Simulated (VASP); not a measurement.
Calculation: PBE GGA, VASP's PBE PAW potentials (set 64) (plane waves; VASP).

VASP ran on this input.

KPOINTS:
```
Regular mesh
0
Gamma
  5 5 2
0 0 0
```

### POSCAR
```
Nd
1
    3.7742540000     0.0000000000     0.0000000000
   -1.8871270000     3.2686000000     0.0000000000
    0.0000000000     0.0000000000    12.1050770000
Nd
4
Direct
  0.0000000000   0.0000000000   0.0000000000
  0.0000000000   0.0000000000   0.5000000000
  0.3333330000   0.6666670000   0.2500000000
  0.6666670000   0.3333330000   0.7500000000
```

### INCAR
```
ENCUT  =  300   # plane-wave cut-off (eV)
ISPIN  =  2   # spin-polarised
EDIFF  =  1E-6   # SCF stop (eV)
ALGO  =  Normal   # blocked Davidson
LWAVE  =  F
LCHARG  =  F
LMAXMIX  =  6   # l cut-off of mixed one-centre charges
SIGMA  =  0.1
LORBIT  =  11   # lm-projected
NELM  =  100
PREC  =  Accurate
LREAL  =  F   # projection in real space or not
GGA  =  PE
ISIF  =  2   # forces and stress, cell fixed
LASPH  =  T   # aspherical one-centre terms
ISMEAR  =  -1   # Fermi-Dirac
SYSTEM  =  Nd
```

POTCAR, in this order: Nd (PBE.64 set). Program: vasp_std. The INCAR's line for the spin-polarised start is left out here.

The resulting files:

OUTCAR:
```
 ion  position               nearest neighbor table
   1  0.000  0.000  0.000-
   2  0.000  0.000  0.500-
   3  0.333  0.667  0.250-
   4  0.667  0.333  0.750-
  LATTYP: Found a hexagonal cell.
 ALAT       =     3.7742540000
 C/A-ratio  =     3.2072767228
 Subroutine PRICEL returns:
 Original cell was already a primitive cell.
 Subroutine GETGRP returns: Found 24 space group operations
The static configuration has the point symmetry D_3d.
 The point group associated with its full space group is D_6h.
The dynamic configuration has the point symmetry D_3d.
The overall configuration has the point symmetry D_3d.
 Subroutine INISYM returns: Found 24 space group operations
 Subroutine IBZKPT returns following result:
 Found     10 irreducible k-points:

 Following reciprocal coordinates:
            Coordinates               Weight
  0.000000  0.000000  0.000000      1.000000
  0.200000  0.000000  0.000000      6.000000
  0.400000  0.000000  0.000000      6.000000
  0.200000  0.200000  0.000000      6.000000
  0.400000  0.200000  0.000000      6.000000
  0.000000  0.000000  0.500000      1.000000
  0.200000  0.000000  0.500000      6.000000
  0.400000  0.000000  0.500000      6.000000
  0.200000  0.200000  0.500000      6.000000
  0.400000  0.200000  0.500000      6.000000
   k-points           NKPTS =     10   k-points in BZ     NKDIM =     10   number of bands    NBANDS=     39
   number of dos      NEDOS =    301   number of ions     NIONS =      4
   total plane-waves  NPLWV =  40320
   dimension x,y,z NGX =    24 NGY =   24 NGZ =   70
   dimension x,y,z NGXF=    48 NGYF=   48 NGZF=  140
   ions per type =               4
   PREC   = accura    normal or accurate (medium, high low for compatibility)
   ISTART =      0    job   : 0-new  1-cont  2-samecut
   ICHARG =      2    charge: 1-file 2-atom 10-const
   ISPIN  =      2    spin polarized calculation?
   LNONCOLLINEAR =      F non collinear calculations
   LSORBIT =      F    spin-orbit coupling
   INIWAV =      1    electr: 0-lowe 1-rand  2-diag
   ENCUT  =  300.0 eV  22.05 Ry    4.70 a.u.   5.33  5.33 17.10*2*pi/ulx,y,z
   NELM   =    100;   NELMIN=  2; NELMDL= -5     # of ELM steps
   EDIFF  = 0.1E-05   stopping-criterion for ELM
   LREAL  =      F    real-space projection
   NLSPLINE    = F    spline interpolate recip. space projectors
   LMAXMIX     =    6 max onsite mixed and CHGCAR
   VOSKOWN=      0    Vosko Wilk Nusair interpolation
   EDIFFG = 0.1E-04   stopping-criterion for IOM
   NSW    =      0    number of steps for IOM
   NBLOCK =      1;   KBLOCK =      1    inner block; outer block
   IBRION =     -1    ionic relax: 0-MD 1-quasi-New 2-CG
   NFREE  =      0    steps in history (QN), initial steepest desc. (CG)
   ISIF   =      2    stress and relaxation
   ISYM   =      2    0-nonsym 1-usesym 2-fastsym
   TEIN   =    0.0    initial temperature
   TEBEG  =    0.0;   TEEND  =   0.0 temperature during run
   SMASS  =  -3.00    Nose mass-parameter (am)
   PSTRESS=    0.0 pullay stress
   NELECT =      56.0000    total number of electrons
   EFERMI =   0.00;   METHOD = LEGACY
   ISMEAR =    -1;   SIGMA  =   0.10  broadening in eV -4-tet -1-fermi 0-gaus
   IALGO  =     38    algorithm
   LDIAG  =      T    sub-space diagonalisation (order eigenvalues)
   IMIX   =      4    mixing-type and parameters
     AMIX     =   0.40;   BMIX     =  1.00
     AMIX_MAG =   1.60;   BMIX_MAG =  1.00
     AMIN     =   0.10
   GGA     = PE    functional components
   VOSKOWN =     0    Vosko Wilk Nusair interpolation
   LHFCALC =     F    Hartree Fock is set to
   LHFONE  =     F    Hartree Fock one center treatment
...
```

### OSZICAR
```
...
DAV:  12    -0.347055270795E+02   -0.26685E+00   -0.23025E+00  3096   0.849E+00    0.699E+01
DAV:  13    -0.353391494656E+02   -0.63362E+00   -0.10204E+00  3120   0.419E+00    0.723E+01
DAV:  14    -0.348637672173E+02    0.47538E+00   -0.45044E-01  3096   0.286E+00    0.708E+01
DAV:  15    -0.241928494296E+02    0.10671E+02   -0.26637E+01  2520   0.208E+01    0.239E+01
DAV:  16    -0.239510063843E+02    0.24184E+00   -0.13217E+01  3039   0.190E+01    0.161E+01
DAV:  17    -0.248416371633E+02   -0.89063E+00   -0.72748E+00  3080   0.863E+00    0.334E+01
DAV:  18    -0.250662222636E+02   -0.22459E+00   -0.36478E+00  3033   0.645E+00    0.351E+01
DAV:  19    -0.250246278802E+02    0.41594E-01   -0.14559E+00  3120   0.377E+00    0.378E+01
DAV:  20    -0.256594635438E+02   -0.63484E+00   -0.19972E+00  2889   0.474E+00    0.485E+01
DAV:  21    -0.258064497782E+02   -0.14699E+00   -0.13773E+00  3010   0.415E+00    0.497E+01
DAV:  22    -0.253425218903E+02    0.46393E+00   -0.71251E-01  2904   0.352E+00    0.443E+01
DAV:  23    -0.255194784915E+02   -0.17696E+00   -0.59701E-01  2984   0.202E+00    0.457E+01
DAV:  24    -0.255375733169E+02   -0.18095E-01   -0.37238E-01  2954   0.128E+00    0.457E+01
DAV:  25    -0.247210287036E+02    0.81654E+00   -0.25709E+00  2528   0.778E+00    0.240E+01
DAV:  26    -0.248154939492E+02   -0.94465E-01   -0.24956E+00  3096   0.618E+00    0.128E+01
DAV:  27    -0.249187430355E+02   -0.10325E+00   -0.10675E+00  2962   0.405E+00    0.135E+01
DAV:  28    -0.248385947329E+02    0.80148E-01   -0.11788E+00  2936   0.394E+00    0.112E+01
DAV:  29    -0.247038744174E+02    0.13472E+00   -0.62790E-01  2893   0.292E+00    0.122E+01
DAV:  30    -0.248709919819E+02   -0.16712E+00   -0.50013E-01  2904   0.422E+00    0.118E+01
DAV:  31    -0.249469383365E+02   -0.75946E-01   -0.21728E-01  3104   0.205E+00    0.118E+01
DAV:  32    -0.248724893219E+02    0.74449E-01   -0.98315E-02  2856   0.104E+00    0.119E+01
DAV:  33    -0.253343009235E+02   -0.46181E+00   -0.88983E-01  2872   0.464E+00    0.104E+01
DAV:  34    -0.255306841254E+02   -0.19638E+00   -0.83306E-01  3048   0.387E+00    0.115E+01
DAV:  35    -0.255544859360E+02   -0.23802E-01   -0.37493E-01  3074   0.332E+00    0.119E+01
DAV:  36    -0.256837491566E+02   -0.12926E+00   -0.26907E-01  2808   0.288E+00    0.127E+01
DAV:  37    -0.257509560912E+02   -0.67207E-01   -0.31938E-01  2752   0.272E+00    0.137E+01
DAV:  38    -0.257612103823E+02   -0.10254E-01   -0.21544E-01  2985   0.155E+00    0.145E+01
DAV:  39    -0.258107539799E+02   -0.49544E-01   -0.12745E-01  2777   0.135E+00    0.148E+01
DAV:  40    -0.258182224889E+02   -0.74685E-02   -0.11543E-01  2800   0.190E+00    0.154E+01
DAV:  41    -0.258434870375E+02   -0.25265E-01   -0.11534E-01  3016   0.159E+00    0.165E+01
DAV:  42    -0.258445520660E+02   -0.10650E-02   -0.58221E-02  2929   0.638E-01    0.165E+01
DAV:  43    -0.258535035848E+02   -0.89515E-02   -0.52119E-02  2992   0.969E-01    0.166E+01
DAV:  44    -0.258319849028E+02    0.21519E-01   -0.34440E-02  2970   0.611E-01    0.165E+01
DAV:  45    -0.258585814915E+02   -0.26597E-01   -0.27473E-02  3033   0.654E-01    0.168E+01
DAV:  46    -0.259832740668E+02   -0.12469E+00   -0.19455E-01  3032   0.297E+00    0.208E+01
DAV:  47    -0.259992813175E+02   -0.16007E-01   -0.69901E-02  3104   0.140E+00    0.230E+01
DAV:  48    -0.260059273023E+02   -0.66460E-02   -0.28574E-02  3008   0.593E-01    0.227E+01
DAV:  49    -0.260068521674E+02   -0.92487E-03   -0.18232E-02  3073   0.246E-01    0.226E+01
DAV:  50    -0.260069330397E+02   -0.80872E-04   -0.14132E-02  2968   0.161E-01    0.223E+01
DAV:  51    -0.260017140750E+02    0.52190E-02   -0.10704E-01  2640   0.202E+00    0.225E+01
DAV:  52    -0.260252844888E+02   -0.23570E-01   -0.33340E-02  3065   0.109E+00    0.231E+01
DAV:  53    -0.260238619757E+02    0.14225E-02   -0.14547E-02  2985   0.423E-01    0.228E+01
DAV:  54    -0.260283792775E+02   -0.45173E-02   -0.11393E-02  3049   0.240E-01    0.228E+01
DAV:  55    -0.260170227907E+02    0.11356E-01   -0.19216E-02  2881   0.737E-01    0.233E+01
DAV:  56    -0.255356122662E+02    0.48141E+00   -0.97006E-01  2832   0.840E+00    0.415E+00
DAV:  57    -0.258488064381E+02   -0.31319E+00   -0.65756E-01  2930   0.886E+00    0.107E+01
DAV:  58    -0.261232389727E+02   -0.27443E+00   -0.41667E-01  2896   0.368E+00    0.143E+01
DAV:  59    -0.260689712439E+02    0.54268E-01   -0.22844E-01  2968   0.318E+00    0.184E+01
DAV:  60    -0.260473942942E+02    0.21577E-01   -0.67184E-02  2945   0.134E+00    0.178E+01
DAV:  61    -0.259017671512E+02    0.14563E+00   -0.40931E-01  2761   0.406E+00    0.973E+00
DAV:  62    -0.259285251341E+02   -0.26758E-01   -0.99688E-02  3040   0.264E+00    0.748E+00
DAV:  63    -0.259297713424E+02   -0.12462E-02   -0.77245E-02  3064   0.191E+00    0.552E+00
DAV:  64    -0.259352674571E+02   -0.54961E-02   -0.26064E-02  3088   0.845E-01    0.520E+00
DAV:  65    -0.259347717666E+02    0.49569E-03   -0.13423E-02  3008   0.474E-01    0.478E+00
DAV:  66    -0.259230119224E+02    0.11760E-01   -0.24840E-02  3040   0.105E+00    0.369E+00
DAV:  67    -0.259251569507E+02   -0.21450E-02   -0.13645E-02  3104   0.580E-01    0.309E+00
DAV:  68    -0.259262706712E+02   -0.11137E-02   -0.10305E-02  3096   0.396E-01    0.265E+00
DAV:  69    -0.259273459516E+02   -0.10753E-02   -0.75712E-03  3112   0.301E-01    0.226E+00
DAV:  70    -0.259274731537E+02   -0.12720E-03   -0.85306E-03  3040   0.324E-01    0.182E+00
DAV:  71    -0.259284028066E+02   -0.92965E-03   -0.59557E-03  3112   0.243E-01    0.157E+00
DAV:  72    -0.259287046477E+02   -0.30184E-03   -0.57285E-03  3112   0.247E-01    0.126E+00
DAV:  73    -0.259288069578E+02   -0.10231E-03   -0.40594E-03  3104   0.186E-01    0.110E+00
DAV:  74    -0.259291700989E+02   -0.36314E-03   -0.27795E-03  3008   0.117E-01    0.100E+00
DAV:  75    -0.259294077058E+02   -0.23761E-03   -0.22081E-03  2992   0.109E-01    0.881E-01
DAV:  76    -0.259298567850E+02   -0.44908E-03   -0.16264E-03  3040   0.927E-02    0.804E-01
DAV:  77    -0.259301061916E+02   -0.24941E-03   -0.12655E-03  2792   0.704E-02    0.728E-01
DAV:  78    -0.259302650556E+02   -0.15886E-03   -0.94374E-04  2576   0.451E-02    0.712E-01
DAV:  79    -0.259304263797E+02   -0.16132E-03   -0.82292E-04  2904   0.638E-02    0.635E-01
DAV:  80    -0.259305803274E+02   -0.15395E-03   -0.64985E-04  2496   0.496E-02    0.585E-01
DAV:  81    -0.259307006971E+02   -0.12037E-03   -0.50255E-04  2528   0.398E-02    0.552E-01
DAV:  82    -0.259307642155E+02   -0.63518E-04   -0.41454E-04  2264   0.296E-02    0.533E-01
DAV:  83    -0.259308596121E+02   -0.95397E-04   -0.35340E-04  2408   0.353E-02    0.498E-01
DAV:  84    -0.259309355320E+02   -0.75920E-04   -0.28934E-04  1896   0.298E-02    0.488E-01
DAV:  85    -0.259310077688E+02   -0.72237E-04   -0.23876E-04  1768   0.270E-02    0.479E-01
DAV:  86    -0.259317170716E+02   -0.70930E-03   -0.32484E-03  2808   0.438E-01    0.370E-01
DAV:  87    -0.259320541224E+02   -0.33705E-03   -0.99110E-04  3035   0.195E-01    0.399E-01
DAV:  88    -0.259321517254E+02   -0.97603E-04   -0.54932E-04  2656   0.745E-02    0.372E-01
DAV:  89    -0.259323719082E+02   -0.22018E-03   -0.63627E-04  2976   0.103E-01    0.383E-01
DAV:  90    -0.259326530450E+02   -0.28114E-03   -0.12600E-03  2856   0.176E-01    0.321E-01
DAV:  91    -0.259327796302E+02   -0.12659E-03   -0.90110E-04  3056   0.124E-01    0.185E-01
DAV:  92    -0.259329395739E+02   -0.15994E-03   -0.13131E-03  2464   0.808E-02    0.155E-01
DAV:  93    -0.259330566734E+02   -0.11710E-03   -0.13283E-03  2336   0.509E-02    0.156E-01
DAV:  94    -0.259331290462E+02   -0.72373E-04   -0.69067E-04  2193   0.432E-02    0.138E-01
DAV:  95    -0.259333260190E+02   -0.19697E-03   -0.17430E-03  2864   0.722E-02    0.119E-01
DAV:  96    -0.259334969550E+02   -0.17094E-03   -0.17304E-03  2784   0.774E-02    0.504E-02
DAV:  97    -0.259335751873E+02   -0.78232E-04   -0.82479E-04  3001   0.957E-02    0.996E-02
DAV:  98    -0.259336365698E+02   -0.61383E-04   -0.41685E-04  2168   0.593E-02    0.108E-01
DAV:  99    -0.259336582409E+02   -0.21671E-04   -0.19615E-04  2121   0.387E-02    0.114E-01
DAV: 100    -0.259336680468E+02   -0.98059E-05   -0.12573E-04  2048   0.338E-02
   1 F= -.25933668E+02 E0= -.25680555E+02  d E =-.506227E+00  mag=    16.0543
```

**OUTCAR**
```
------------------------ aborting loop EDIFF was not reached (unconverged)  ----------------------------
  FORCE on cell =-STRESS in cart. coord.  units (eV):
  Direction    XX          YY          ZZ          XY          YZ          ZX
  --------------------------------------------------------------------------------------
  Total       -1.9391460     -1.9391461     -1.9170445      0.0000000      0.0000000      0.0000000
  in kB      -20.8046601    -20.8046621    -20.5675390      0.0000000      0.0000000      0.0000000
  external PRESSURE =     -20.7256204 kB  Pullay stress =       0.0000000 kB
  volume of cell :      149.33
      direct lattice vectors                 reciprocal lattice vectors
     3.774254000  0.000000000  0.000000000     0.264953021  0.152970691  0.000000000
    -1.887127000  3.268600000  0.000000000     0.000000000  0.305941382  0.000000000
     0.000000000  0.000000000 12.105077000     0.000000000  0.000000000  0.082609966
 POSITION                                       TOTAL-FORCE (eV/Angst)
 -----------------------------------------------------------------------------------
      0.00000      0.00000      0.00000        -0.000000      0.000000      0.000000
      0.00000      0.00000      6.05254         0.000000      0.000000      0.000000
     -0.00000      2.17907      3.02627        -0.000000      0.000000     -0.000000
      1.88713      1.08953      9.07881         0.000000     -0.000000      0.000000
 -----------------------------------------------------------------------------------
    total drift:                                0.000000     -0.000000      0.000000
  FREE ENERGIE OF THE ION-ELECTRON SYSTEM (eV)
  ---------------------------------------------------
  free  energy   TOTEN  =       -25.9336680468 eV

  energy  without entropy=      -25.4274412455  energy(sigma->0) =      -25.68055465

 total charge

# of ion       s       p       d       f       tot
--------------------------------------------------
    1        2.011   5.369   0.496   3.287  11.164
    2        2.011   5.369   0.496   3.287  11.164
    3        2.012   5.372   0.494   3.300  11.178
    4        2.012   5.372   0.494   3.300  11.178
--------------------------------------------------
tot          8.046  21.483   1.981  13.174  44.684

 magnetization (x)

# of ion       s       p       d       f       tot
--------------------------------------------------
    1       -0.009  -0.081   0.156   3.267   3.332
    2       -0.009  -0.081   0.156   3.267   3.332
    3       -0.010  -0.074   0.177   3.283   3.375
    4       -0.010  -0.074   0.177   3.283   3.375
--------------------------------------------------
tot         -0.039  -0.311   0.667  13.098  13.414
```
(Selected blocks of OUTCAR.)

File stdout:
```
...
 -----------------------------------------------------------------------------
|                                                                             |
|           W    W    AA    RRRRR   N    N  II  N    N   GGGG   !!!           |
|           W    W   A  A   R    R  NN   N  II  NN   N  G    G  !!!           |
|           W    W  A    A  R    R  N N  N  II  N N  N  G       !!!           |
|           W WW W  AAAAAA  RRRRR   N  N N  II  N  N N  G  GGG   !            |
|           WW  WW  A    A  R   R   N   NN  II  N   NN  G    G                |
|           W    W  A    A  R    R  N    N  II  N    N   GGGG   !!!           |
|                                                                             |
|     The electronic self-consistency was not achieved in the given           |
|     number of steps (NELM). The forces and other quantities evaluated       |
|     might not be reliable so examine the results carefully. If you find     |
|     spurious results, we suggest increasing NELM, if you were close to      |
|     convergence or switching to a different ALGO or adjusting the           |
|     density mixing parameters otherwise.                                    |
|                                                                             |
 -----------------------------------------------------------------------------

 -----------------------------------------------------------------------------
|                                                                             |
|           W    W    AA    RRRRR   N    N  II  N    N   GGGG   !!!           |
|           W    W   A  A   R    R  NN   N  II  NN   N  G    G  !!!           |
|           W    W  A    A  R    R  N N  N  II  N N  N  G       !!!           |
|           W WW W  AAAAAA  RRRRR   N  N N  II  N  N N  G  GGG   !            |
|           WW  WW  A    A  R   R   N   NN  II  N   NN  G    G                |
|           W    W  A    A  R    R  N    N  II  N    N   GGGG   !!!           |
|                                                                             |
|     Your highest band is occupied at some k-points! Unless you are          |
|     performing a calculation for an insulator or semiconductor, without     |
|     unoccupied bands, you have included TOO FEW BANDS!! Please increase     |
|     the parameter NBANDS in file INCAR to ensure that the highest band      |
|     is unoccupied at all k-points. It is always recommended to include      |
|     a few unoccupied bands to accelerate the convergence of                 |
|     molecular-dynamics runs (even for insulators or semiconductors),        |
|     since the presence of unoccupied bands improves wavefunction            |
|     prediction and helps to suppress 'band-crossings'.                      |
|                                                                             |
 -----------------------------------------------------------------------------

   1 F= -.25933668E+02 E0= -.25680555E+02  d E =-.506227E+00  mag=    16.0543
```

Convergence was not reached.

At this cut-off the stress carries a Pulay error, which pulls relaxed volumes low.  The run starts ferromagnetic, with 3 μB on each atom, whereas real Nd orders antiferromagnetically at low temperature.

The structure comes from a computed database's Nd entry, with the cell scaled, so the pressure isn't that of the equilibrium volume; how it stands against other phases isn't given here. The cell was not relaxed at this level. The 4f electrons are in the valence, with neither a Hubbard U nor spin–orbit coupling; plain PBE describes such localised shells poorly and tends to put 4f bands at the Fermi level. The k-mesh is coarse (spacing up to 0.38 per Å, 2π included), so the numbers may not be converged in it. The run is one of a series of settings (SIGMA = 0.1, KPOINTS 5×5×2 Γ-centred mesh against the base run), some of them coarse on purpose. VASP warned that the highest band is occupied, so more bands are needed.
